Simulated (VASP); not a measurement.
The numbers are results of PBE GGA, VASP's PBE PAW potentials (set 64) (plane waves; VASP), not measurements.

Input for VASP

POSCAR:
```
Gd
1.0
  1.8511229752  -3.1788280586   0.0000000000
  1.8036461351   3.1514172902   0.0000000000
  0.0000000000   0.0000000000   5.7100685706
Gd
2
Cartesian
  1.8194717326   1.0413376173   1.4275171426
  1.8352973777  -1.0687483857   4.2825514279
```

### KPOINTS
```
Automatic mesh
0
Gamma
10 10 6
0 0 0
```

### INCAR
```
LMAXMIX = 6   ! l cut-off of mixed one-centre charges
IBRION = 2   ! conjugate gradients
LCHARG = .FALSE.
ISMEAR = 1   ! Methfessel-Paxton
LWAVE = .FALSE.
NELM = 100   ! most electronic steps
NSW = 30   ! most ionic steps
EDIFF = 1E-7   ! SCF stop (eV)
EDIFFG = -0.01   ! ionic stop
SYSTEM = Gd
PREC = Accurate
LREAL = .FALSE.   ! projection in real space or not
GGA = PE   ! PBE
ENCUT = 480   ! plane-wave cut-off (eV)
LASPH = .TRUE.   ! aspherical one-centre terms
SIGMA = 0.1
ISIF = 2
ALGO = Normal   ! blocked Davidson
```

POTCAR, in this order: Gd_3 (PBE.64 set). Program: vasp_std.

The 4f electrons are frozen in the core of the lanthanide potential, so 4f levels and their magnetism are missing. The run isn't spin-polarised, whereas real Gd is ferromagnetic at low temperature.

Q: Predict the energy per atom (σ→0), band gap (on the k-mesh).

A: 
```json
{
  "energy per atom (σ→0)": "-4.582 eV/atom",
  "band gap (on the k-mesh)": "none (metal, semimetal or under 0.01 eV)"
}
```

**OSZICAR**
```
...
       N       E                     dE             d eps       ncg     rms          rms(c)
DAV:   1    -0.916254519186E+01    0.56136E-03   -0.85050E-02  5428   0.259E+00    0.931E-02
DAV:   2    -0.916316465738E+01   -0.61947E-03   -0.62637E-03  6443   0.657E-01    0.332E-02
DAV:   3    -0.916316585096E+01   -0.11936E-05   -0.52373E-05  7032   0.550E-02    0.279E-02
DAV:   4    -0.916316559540E+01    0.25555E-06   -0.15151E-06  7154   0.950E-03    0.198E-02
DAV:   5    -0.916316545246E+01    0.14295E-06   -0.22889E-06  6258   0.120E-02    0.348E-03
DAV:   6    -0.916316544564E+01    0.68155E-08   -0.11724E-07  3183   0.327E-03
   4 F= -.91631654E+01 E0= -.91638038E+01  d E =-.154413E-03
```

The compound is Gd in the hcp structure. This cell was strained or had an atom moved on purpose. Symmetry was kept, so distortions that lower it aren't found.
